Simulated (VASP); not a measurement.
Calculation: PBE GGA with D4 dispersion, VASP's PBE PAW potentials (set 64) (plane waves; VASP).

The input files of a VASP run:

File KPOINTS:
```
k-points along high-symmetry lines
15
Line-mode
Reciprocal
  0.000000   0.000000   0.000000 ! GAMMA
  0.500000   0.000000   0.500000 ! X

  0.500000   0.000000   0.500000 ! X
  0.625000   0.250000   0.625000 ! U

  0.375000   0.375000   0.750000 ! K
  0.000000   0.000000   0.000000 ! GAMMA

  0.000000   0.000000   0.000000 ! GAMMA
  0.500000   0.500000   0.500000 ! L

  0.500000   0.500000   0.500000 ! L
  0.500000   0.250000   0.750000 ! W

  0.500000   0.250000   0.750000 ! W
  0.500000   0.000000   0.500000 ! X
```

**INCAR**
```
! general
SYSTEM  = Pd
PREC    = Accurate
ENCUT   = 520
LREAL   = .FALSE.
LASPH   = .TRUE.
ICHARG  = 11

! electronic loop
EDIFF   = 1E-7
NELM    = 100
ALGO    = Normal
LMAXMIX = 4

! smearing
ISMEAR  = 0
SIGMA   = 0.05

! functional
GGA     = PE
IVDW    = 13

! output
LWAVE   = .FALSE.
LCHARG  = .FALSE.
LORBIT  = 11
```

POSCAR:
```
Pd
1
    0.0000000000     1.9528991739     1.9528991739
    1.9528991739     0.0000000000     1.9528991739
    1.9528991739     1.9528991739     0.0000000000
Pd
1
Direct
  0.0000000000   0.0000000000   0.0000000000
```

POTCAR, in this order: Pd (PBE.64 set). Program: vasp_std. Read from the step before: CHGCAR.

The run wrote:

OSZICAR:
```
       N       E                     dE             d eps       ncg     rms          rms(c)
DAV:   1     0.397229290052E+02    0.39723E+02   -0.53614E+03  1628   0.104E+03
DAV:   2    -0.508433060157E+01   -0.44807E+02   -0.43402E+02  1756   0.196E+02
DAV:   3    -0.541741130003E+01   -0.33308E+00   -0.33200E+00  1900   0.199E+01
DAV:   4    -0.541908502746E+01   -0.16737E-02   -0.16732E-02  1982   0.123E+00
DAV:   5    -0.541910659538E+01   -0.21568E-04   -0.21566E-04  1966   0.113E-01
DAV:   6    -0.541910689807E+01   -0.30269E-06   -0.30416E-06  2100   0.103E-02
DAV:   7    -0.541910690243E+01   -0.43597E-08   -0.35488E-08  1845   0.910E-04
   1 F= -.59070879E+01 E0= -.59051582E+01  d E =-.385935E-02
```

File OUTCAR:
```
 val. band max:        9.8194353817   @ k =   0.5536   0.1071   0.5536

 cond. band min:       9.8451732554   @ k =   0.5446   0.0893   0.5446



 k-point     1 :       0.0000    0.0000    0.0000
  band No.  band energies     occupation
      1       2.5542      2.00000
      2       6.8257      2.00000
      3       6.8257      2.00000
      4       6.8257      2.00000
      5       8.4118      2.00000
      6       8.4118      2.00000
      7      26.8043      0.00000
      8      31.5271      0.00000
      9      31.5271      0.00000

 k-point     2 :       0.0357    0.0000    0.0357
  band No.  band energies     occupation
      1       2.6159      2.00000
      2       6.7917      2.00000
      3       6.8534      2.00000
      4       6.8534      2.00000
      5       8.3767      2.00000
      6       8.4252      2.00000
      7      26.8718      0.00000
      8      31.2690      0.00000
      9      31.4917      0.00000

 k-point     3 :       0.0714    0.0000    0.0714
  band No.  band energies     occupation
      1       2.7987      2.00000
      2       6.6927      2.00000
      3       6.9361      2.00000
      4       6.9361      2.00000
      5       8.2755      2.00000
      6       8.4646      2.00000
      7      27.0689      0.00000
      8      30.6848      0.00000
      9      31.3581      0.00000

 k-point     4 :       0.1071    0.0000    0.1071
  band No.  band energies     occupation
      1       3.0942      2.00000
      2       6.5369      2.00000
      3       7.0725      2.00000
      4       7.0725      2.00000
      5       8.1216      2.00000
      6       8.5287      2.00000
      7      27.3804      0.00000
      8      30.0343      0.00000
      9      31.0532      0.00000

 k-point     5 :       0.1429    0.0000    0.1429
  band No.  band energies     occupation
      1       3.4852      2.00000
      2       6.3362      2.00000
      3       7.2603      2.00000
      4       7.2603      2.00000
...
```

The density is held fixed in this step, so its total energy and stress have no physical meaning.

The crystal is Pd in the fcc structure, run without spin polarisation. It was relaxed first. Pd is a metal: the small distance between the printed valence band maximum and conduction band minimum comes from the finite spacing of the k-points along the path and is no band gap.
